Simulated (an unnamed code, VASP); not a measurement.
# Ga7P7H18 (GaP wire along [111], 14 atoms a period, H-terminated): VASP beside the unnamed code, part 2 of 2

Wanted: the spread between two codes on one cell, functional and k mesh. Of the first pair: The structure shown is the start of the unnamed-code relaxation below; VASP solves that cell, so the two are compared at the walk's first step.

VASP 6.6.1 and the unnamed code.

So far. Step 4 (Comparison): The forces differ by 10 meV/Å r.m.s., which is 2.6 % of the r.m.s. force of 0.393 eV/Å (both taken over all components). Step 5 (unnamed code: relaxation, PBE): This is the run of step 2 again, met here at its other cell.

## Step 6: VASP: single point, PBE, cell relaxed in part, pair 2

Level of this step: PBE; plane waves and PAW (Ga_d, P, H) (VASP).

The same cell, functional, mesh and smearing now go to VASP, with its own data sets.

Contents of INCAR:

```
SYSTEM = Ga7P7H18
PREC = Accurate
ENCUT = 500
EDIFF = 1E-06
NELM = 120
ISMEAR = -1
SIGMA = 0.05
LREAL = Auto
ALGO = Normal
GGA = PE
NBANDS = 96
LORBIT = 11
LWAVE = .FALSE.
LCHARG = .FALSE.
ISIF = 2
LASPH = .TRUE.
GGA_COMPAT = .FALSE.
EFERMI = MIDGAP
KPAR = 4
```

Contents of POSCAR:

```
Ga7P7H18
1.0
   13.2760000000      0.0000000000      0.0000000000
    0.0000000000     14.1370000000      0.0000000000
    0.0000000000      0.0000000000      9.5204657925
Ga P H
7 7 18
Direct
    0.3465292126      0.4217184405      0.9885866794
    0.5000108300      0.6714232476      0.9885749774
    0.3482484047      0.5873178302      0.3228029743
    0.5000108300      0.3404367751      0.3228507496
    0.6517732553      0.5873178302      0.3228029743
    0.5000108300      0.5050513095      0.6945104561
    0.6534924474      0.4217184405      0.9885866794
    0.3592793150      0.4286958317      0.2439258057
    0.5000108300      0.6576395639      0.2439030722
    0.6407423450      0.4286958317      0.2439258057
    0.3611042868      0.5803582307      0.5780423346
    0.5000108300      0.3544015977      0.5780600961
    0.6389173732      0.5803582307      0.5780423346
    0.5000108300      0.5049525920      0.9360979362
    0.2492534953      0.6409038555      0.2850535592
    0.5000108300      0.2331022554      0.2851389099
    0.7507681647      0.6409038555      0.2850535592
    0.2737713718      0.3823361019      0.3024230533
    0.5000108300      0.7503781691      0.3023350613
    0.7262502882      0.3823361019      0.3024230533
    0.2725985701      0.5408377391      0.6379440935
    0.3532981551      0.6721155176      0.6378843043
    0.4193059357      0.3021800903      0.6379437325
    0.5807157243      0.3021800903      0.6379437325
    0.6467235049      0.6721155176      0.6378843043
    0.7274230899      0.5408377391      0.6379440935
    0.2534405426      0.4831359631      0.9442088328
    0.3566929267      0.3152638954      0.9443472851
    0.3967776775      0.7163321154      0.9441923719
    0.6032439825      0.7163321154      0.9441923719
    0.6433287333      0.3152638954      0.9443472851
    0.7465811174      0.4831359631      0.9442088328
```

Contents of KPOINTS:

```
Automatic mesh
0
Gamma
1 1 9
0 0 0
```

The projector-augmented-wave data sets are Ga_d, P and H (PBE family, release 64).

The run is started by

```bash
> mpirun -np 4 vasp_std
```

What it wrote:

```text
[... set-up lines as in an earlier step ...]
 entering main loop
       N       E                     dE             d eps       ncg     rms          rms(c)
DAV:   1     0.915282506301E+03    0.91528E+03   -0.54529E+04  1168   0.117E+03
DAV:   2     0.218251094979E+01   -0.91310E+03   -0.88028E+03  1336   0.270E+02
DAV:   3    -0.118648132473E+03   -0.12083E+03   -0.12010E+03  1168   0.103E+02
DAV:   4    -0.127078124325E+03   -0.84300E+01   -0.84098E+01  1384   0.305E+01
[...]
DAV:  25    -0.120382421152E+03   -0.14133E-05   -0.19751E-07   816   0.196E-03    0.321E-04
DAV:  26    -0.120382422363E+03   -0.12106E-05   -0.13860E-07   752   0.237E-03    0.116E-04
DAV:  27    -0.120382422712E+03   -0.34846E-06   -0.60493E-08   800   0.155E-03
   1 F= -.12038242E+03 E0= -.12038242E+03  d E =-.185432E-15
```

Parts of OUTCAR (step 6):

```text
  Total       -0.4853255     -0.5377969     -0.3684919      0.0000000      0.0130464      0.0000000
  in kB       -0.4351720     -0.4822211     -0.3304120      0.0000000      0.0116981      0.0000000
  external PRESSURE =      -0.4159350 kB  Pullay stress =       0.0000000 kB

 POSITION                                       TOTAL-FORCE (eV/Angst)
 -----------------------------------------------------------------------------------
      4.60052      5.96183      9.41181        -0.010690     -0.005211     -0.014710
      6.63814      9.49191      9.41169         0.000000      0.013888     -0.015029
      4.62335      8.30291      3.07323        -0.018421      0.009108     -0.014052
      6.63814      4.81275      3.07369         0.000000     -0.021832     -0.014745
      8.65294      8.30291      3.07323         0.018421      0.009108     -0.014052
      6.63814      7.13991      6.61206         0.000000      0.000196      0.022681
      8.67577      5.96183      9.41181         0.010690     -0.005211     -0.014710
      4.76979      6.06047      2.32229        -0.020820     -0.012012      0.009944
      6.63814      9.29705      2.32207         0.000000      0.026760      0.008002
      8.50650      6.06047      2.32229         0.020820     -0.012012      0.009944
      4.79402      8.20452      5.50323        -0.018388      0.008530      0.024011
      6.63814      5.01018      5.50340         0.000000     -0.027509      0.024832
      8.48227      8.20452      5.50323         0.018388      0.008530      0.024011
      6.63814      7.13851      8.91209         0.000000      0.002097     -0.017677
[...]
-----------------------------------------------------------------------------------
    total drift:                                0.000007     -0.008615     -0.004122

  FREE ENERGIE OF THE ION-ELECTRON SYSTEM (eV)
  ---------------------------------------------------
  free  energy   TOTEN  =      -120.3824227115 eV

  energy  without entropy=     -120.3824227115  energy(sigma->0) =     -120.38242271

[... 1 part as in an earlier step ...]

[... 2 further parts left out ...]
[key lines of the parts left out:]
E-fermi :  -2.4744
```

## Step 7: Side by side

What differs besides the data sets and the points named for the pairs above, as far as they apply: the cutoff is 420 eV in the unnamed code and 500 eV in VASP (PREC = Accurate, projectors in real space); the unnamed code's pressure holds a Pulay correction, VASP's none. Total energies have different zeros and are not compared.

Both answers:

```
              quantity  unnamed  VASP  difference
        pressure (GPa)    0.01  -0.04       +0.05
gap on the k mesh (eV)   3.675  3.678      -0.003
```

The largest component of a force difference here is 35 meV/Å. A gap on the mesh is an upper bound, since the band edges may lie between its points.

## Step 8: What came out

```json
{
  "r.m.s. force difference (single point, PBE, start cell, pair 1)": "2.6 % of the r.m.s. force",
  "r.m.s. force difference (single point, PBE, cell relaxed in part, pair 2)": "15 meV/Å"
}
```

What this shows: The r.m.s. force difference is 15 meV/Å (single point, PBE, cell relaxed in part, pair 2), beyond the 12 meV/Å picked in this series as the mark of a large difference. What causes the difference of the single point, PBE, cell relaxed in part, pair 2 pair stays open here. How closely two codes agree says nothing of how well the functional describes the real material.

[Lines on the potential files, build, host, timing and source positions are cut from VASP's logs without a mark.]

[Logs are printed without paths, hosts, clocks, repeated set-up lines and the standing remarks that a program may print on its own settings, such as how far it seeks lower states.]

[Hosts, paths, dates, database ids (printed as entryN), source tags and the programs' standing remarks are cut or masked in the printed files.]

[VASP runs that did not converge can be left out without a line of their own.]
